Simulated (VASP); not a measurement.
Level of theory: PBE GGA, VASP's PBE PAW potentials (set 64) (plane waves; VASP 6.6.1).

Input for VASP

### POSCAR
```
Ga36N37
10.5562840
  0.4611772374  -0.7987823951   0.0000000000
  0.4611772374   0.7987823951   0.0000000000
  0.0000000000   0.0000000000   0.9999999982
Ga N
36 37
Cartesian
  0.1555250635  -0.0939051125   0.2440906295
  0.1561447459   0.0863977340   0.0003817463
  0.1582487070  -0.1195241640   0.7653202008
  0.1537160882   0.0917079402   0.4496083086
  0.3137830850   0.1786015567   0.2427412871
  0.3095756544   0.3566955763   0.0013413906
  0.3415814633   0.1887809182   0.7612917079
  0.3097190571   0.3542184439   0.4980402101
  0.4637075004   0.4424041685   0.2509528035
  0.4597826364   0.6176019446   0.0030575682
  0.4636132196   0.4433659447   0.7489082920
  0.4628767025   0.6213346272   0.4982683360
  0.3089313262  -0.3563096746   0.2502932203
  0.3130992046  -0.1809211767   0.0034062211
  0.3092455474  -0.3556816794   0.7494714571
  0.3096228907  -0.1776754074   0.4983559851
  0.4641809862  -0.0905373735   0.2509232122
  0.4664877744   0.0845587643   0.0017725605
  0.4660917240  -0.0918440252   0.7504632267
  0.4642420467   0.0870277874   0.4973336192
  0.6167396802   0.1773310610   0.2496451594
  0.6169650700   0.3536786195   0.0000995340
  0.6178117361   0.1767323190   0.7490553522
  0.6168869050   0.3544645675   0.4990696962
  0.4578152824  -0.6197049066   0.2403128321
  0.4636953277  -0.4428588048   0.0001417390
  0.4323446982  -0.6075359744   0.7593316512
  0.4622643078  -0.4434122438   0.4974257847
  0.6169302867  -0.3559418250   0.2500595180
  0.6171308161  -0.1796567289   0.0002110483
  0.6175399629  -0.3571194515   0.7504913381
  0.6170982073  -0.1794232436   0.4998711970
  0.7695545326  -0.0905096793   0.2503072085
  0.7678440138   0.0848854269   0.0004308303
  0.7699246481  -0.0913602251   0.7506480447
  0.7685385152   0.0873525691   0.4966957034
  0.1554550243  -0.0899026712   0.4344584729
  0.1553708856   0.0881536416   0.1901936223
  0.1557337766  -0.0933864203   0.9464909338
  0.1212458690   0.1243242985   0.6532153175
  0.3126703073   0.1781015369   0.4326660909
  0.3097996160   0.3556179948   0.1876257061
  0.3112047964   0.1761225225   0.9420738491
  0.3106013887   0.3530843812   0.6873599641
  0.4632273069   0.4436341454   0.4391084190
  0.4614576584   0.6192146206   0.1891722355
  0.4633998884   0.4420584677   0.9367355178
  0.4641190993   0.6213967444   0.6876641859
  0.3087135502  -0.3548935439   0.4381918018
  0.3110331931  -0.1792773156   0.1893588059
  0.3097169615  -0.3565412346   0.9371455158
  0.3120210068  -0.1801918412   0.6873907707
  0.4634661035  -0.0900923475   0.4390487914
  0.4649475128   0.0863399706   0.1877708466
  0.4635637912  -0.0908994648   0.9377119325
  0.4700528610   0.0852073103   0.6859646834
  0.6161906601   0.1773812941   0.4373090253
  0.6168302727   0.3542230799   0.1877659532
  0.6169489355   0.1763530016   0.9368582618
  0.6172281126   0.3542809173   0.6877883548
  0.4567303155  -0.6190400460   0.4289499173
  0.4628954188  -0.4429353881   0.1865192354
  0.4625723866  -0.6232998621   0.9393888677
  0.4620500142  -0.4429091667   0.6866622242
  0.6168706531  -0.3569912419   0.4385464565
  0.6167973428  -0.1791852939   0.1881790339
  0.6172040614  -0.3569814912   0.9374960482
  0.6182768395  -0.1810274352   0.6879533168
  0.7703092002  -0.0897611772   0.4386431009
  0.7683074867   0.0863054470   0.1865544285
  0.7705372858  -0.0909507868   0.9376955411
  0.7667552050   0.0853165261   0.6855726302
  0.1990384017   0.0630767131   0.7083864579
```

**INCAR**
```
! general
SYSTEM    =Ga36N37
PREC      =Normal
ENCUT     =400
LREAL     =Auto
LASPH     =.TRUE.
ISYM      =0
NELECT    =291.0

! electronic loop
EDIFF     =1E-6
NELM      =100
NELMIN    =4
ALGO      =Fast
LMAXMIX   =4

! smearing
ISMEAR    =0
SIGMA     =0.05

! functional
GGA       =PE

! spin
ISPIN     =2
MAGMOM    =73*0.0137
NUPDOWN   =1

! output
LWAVE     =.TRUE.
LCHARG    =.FALSE.
LORBIT    =11

! other
LHYPERFINE=.TRUE.
```

**KPOINTS**
```
Automatic mesh
0
Gamma
1 1 1
0 0 0
```

POTCAR, in this order: Ga N (PBE.64 set). Program: vasp_gam. Read from the step before: WAVECAR.

Output of the run:

### OSZICAR
```
       N       E                     dE             d eps       ncg     rms          rms(c)
DAV:   1    -0.444351238740E+03   -0.44435E+03   -0.25032E-06   672   0.394E-03    0.183E-03
RMM:   2    -0.444351238693E+03    0.47137E-07   -0.61332E-07   446   0.178E-03    0.101E-03
RMM:   3    -0.444351238679E+03    0.13537E-07   -0.11221E-07   305   0.755E-04    0.554E-04
RMM:   4    -0.444351238677E+03    0.26048E-08   -0.65563E-08   251   0.591E-04
   1 F= -.44435124E+03 E0= -.44435124E+03  d E =-.224856E-07  mag=     1.0000
```

### OUTCAR
```
------------------------ aborting loop because EDIFF is reached ----------------------------------------
  FORCE on cell =-STRESS in cart. coord.  units (eV):
  Direction    XX          YY          ZZ          XY          YZ          ZX
  --------------------------------------------------------------------------------------
  Total       -6.1103710    -11.0915159    -21.0400077     -1.5318527     -1.1634043      0.4295716
  in kB      -11.2958423    -20.5041583    -38.8952831     -2.8318356     -2.1507093      0.7941208
  external PRESSURE =     -23.5650946 kB  Pullay stress =       0.0000000 kB
  volume of cell :      866.68
      direct lattice vectors                 reciprocal lattice vectors
     4.868317893 -8.432173817  0.000000000     0.102704879 -0.059296690  0.000000000
     4.868317893  8.432173817  0.000000000     0.102704879  0.059296690  0.000000000
     0.000000000  0.000000000 10.556283981     0.000000000  0.000000000  0.094730305
 POSITION                                       TOTAL-FORCE (eV/Angst)
 -----------------------------------------------------------------------------------
      1.64177     -0.99129      2.57669         0.000644      0.009637     -0.001114
      1.64831      0.91204      0.00403        -0.002652      0.008926      0.002959
      1.67052     -1.26173      8.07894        -0.005341      0.008237      0.011062
      1.62267      0.96810      4.74619         0.005605      0.007674      0.013657
      3.31238      1.88537      2.56245        -0.001357     -0.004155     -0.000985
      3.26797      3.76538      0.01416        -0.003270     -0.000615      0.005143
      3.60583      1.99282      8.03641         0.002913      0.003341      0.002027
      3.26948      3.73923      5.25745         0.000730     -0.000767     -0.004717
      4.89503      4.67014      2.64913         0.006924     -0.003230      0.003949
      4.85360      6.51958      0.03228         0.004626      0.003187      0.002332
      4.89403      4.68030      7.90569        -0.008038      0.004651     -0.002121
      4.88626      6.55898      5.25986         0.006476     -0.003782     -0.007948
      3.26117     -3.76131      2.64217         0.010075     -0.001401     -0.008411
      3.30516     -1.90986      0.03596        -0.007398     -0.002116      0.004935
      3.26448     -3.75468      7.91163         0.005373      0.004553     -0.002227
      3.26847     -1.87559      5.26079        -0.000199     -0.014597     -0.001559
      4.90003     -0.95574      2.64882         0.000237     -0.001979     -0.002780
      4.92438      0.89263      0.01871        -0.003958     -0.002230     -0.002270
      4.92020     -0.96953      7.92210        -0.001807      0.003103     -0.005238
      4.90067      0.91869      5.24999         0.002660      0.005067      0.002669
      6.51048      1.87196      2.63533        -0.002460     -0.005744     -0.001390
      6.51286      3.73353      0.00105         0.002924     -0.002214     -0.008947
      6.52180      1.86564      7.90724         0.005162     -0.010454     -0.002157
      6.51203      3.74183      5.26832         0.000533     -0.004647     -0.002055
      4.83283     -6.54178      2.53681         0.008695     -0.005088     -0.000390
      4.89490     -4.67494      0.00150        -0.004615     -0.007621     -0.005376
      4.56395     -6.41332      8.01572         0.000299      0.013709      0.003923
      4.87979     -4.68079      5.25097         0.010426     -0.005751     -0.004570
      6.51249     -3.75742      2.63970         0.004370     -0.001545      0.001257
      6.51461     -1.89651      0.00223        -0.005918      0.011596      0.004189
      6.51893     -3.76985      7.92240        -0.007614     -0.002525      0.002544
      6.51426     -1.89404      5.27678         0.000894     -0.012919     -0.001629
      8.12364     -0.95545      2.64231         0.002941     -0.002088     -0.005469
      8.10558      0.89607      0.00455         0.002047      0.001813      0.001997
      8.12754     -0.96442      7.92405         0.001368      0.002155      0.000839
      8.11291      0.92212      5.24326         0.007292     -0.000077     -0.005553
      1.64103     -0.94904      4.58627         0.004907     -0.002614      0.003117
      1.64014      0.93057      2.00774         0.001671      0.001651     -0.012870
      1.64397     -0.98581      9.99143        -0.004523      0.001249     -0.002508
      1.27991      1.31240      6.89553        -0.006092      0.017125      0.003995
      3.30064      1.88009      4.56735         0.004051     -0.003641     -0.002789
      3.27033      3.75400      1.98063        -0.002921     -0.011520      0.000951
      3.28517      1.85920      9.94480         0.001244     -0.005368     -0.002252
      3.27880      3.72726      7.25597         0.006174      0.001155     -0.007043
      4.88996      4.68313      4.63535         0.000192     -0.002862      0.004041
      4.87128      6.53661      1.99696         0.001640      0.002051      0.005292
      4.89178      4.66649      9.88845         0.000997     -0.000026     -0.004240
      4.89937      6.55964      7.25918        -0.003890     -0.002763      0.007793
      3.25887     -3.74636      4.62568        -0.001965      0.000565      0.005199
      3.28335     -1.89250      1.99893        -0.006221      0.000842      0.001948
      3.26946     -3.76375      9.89277        -0.004723     -0.008667     -0.003417
      3.29378     -1.90216      7.25629        -0.008193      0.008608      0.004080
      4.89248     -0.95104      4.63472        -0.003899      0.000821      0.006875
      4.90812      0.91143      1.98216        -0.007203     -0.006266     -0.000107
      4.89351     -0.95956      9.89875         0.005423      0.000084      0.002183
      4.96201      0.89947      7.24124        -0.000295     -0.004881     -0.006036
      6.50468      1.87249      4.61636         0.005091      0.004050      0.001498
      6.51144      3.73928      1.98211        -0.004230     -0.000901      0.000558
      6.51269      1.86163      9.88974         0.001756      0.003457      0.002369
      6.51564      3.73989      7.26049        -0.001046     -0.001525     -0.006084
      4.82137     -6.53476      4.52812        -0.003809     -0.005035      0.012759
      4.88646     -4.67575      1.96895        -0.001128      0.002614     -0.000637
      4.88305     -6.57973      9.91646        -0.004511      0.008281     -0.004912
      4.87753     -4.67547      7.24860        -0.000302      0.003963     -0.000620
      6.51186     -3.76850      4.62942         0.000924      0.001304      0.001629
      6.51109     -1.89153      1.98647         0.003659     -0.004097     -0.000248
      6.51538     -3.76840      9.89647         0.000220     -0.001144     -0.000200
      6.52671     -1.91098      7.26223        -0.003285      0.004934     -0.005929
      8.13160     -0.94754      4.63044         0.000544     -0.004680     -0.003710
      8.11047      0.91106      1.96932         0.007900      0.001345      0.002780
      8.13401     -0.96010      9.89858        -0.001081     -0.002337     -0.000123
      8.09409      0.90063      7.23710         0.003961      0.004207      0.000329
      2.10111      0.66586      7.47793        -0.019623      0.007914      0.009753
 -----------------------------------------------------------------------------------
    total drift:                                0.143256     -0.039808     -0.080876
  FREE ENERGIE OF THE ION-ELECTRON SYSTEM (eV)
  ---------------------------------------------------
  free  energy   TOTEN  =      -444.3512386769 eV

  energy  without entropy=     -444.3512386544  energy(sigma->0) =     -444.35123867

 total charge

# of ion       s       p       d       tot
------------------------------------------
    1        0.985   1.348   0.363   2.697
    2        0.972   1.300   0.346   2.619
    3        1.032   1.378   0.370   2.780
    4        1.024   1.334   0.367   2.725
    5        0.987   1.356   0.367   2.710
    6        0.987   1.349   0.362   2.698
    7        1.035   1.369   0.371   2.775
    8        0.979   1.333   0.357   2.669
    9        0.984   1.345   0.360   2.690
   10        0.988   1.356   0.365   2.708
   11        0.989   1.356   0.361   2.705
...
```
(Selected blocks of OUTCAR.)

At this cut-off the stress carries a Pulay error, which pulls relaxed volumes low. The cell is charged, with a uniform compensating background.  The supercell is sampled at Γ alone, which is coarse: total energies, pressure and levels can be off, energies of defects by several tenths of an eV.

The cell is a supercell with a defect, built from GaN (wurtzite): N_i, charge +2.
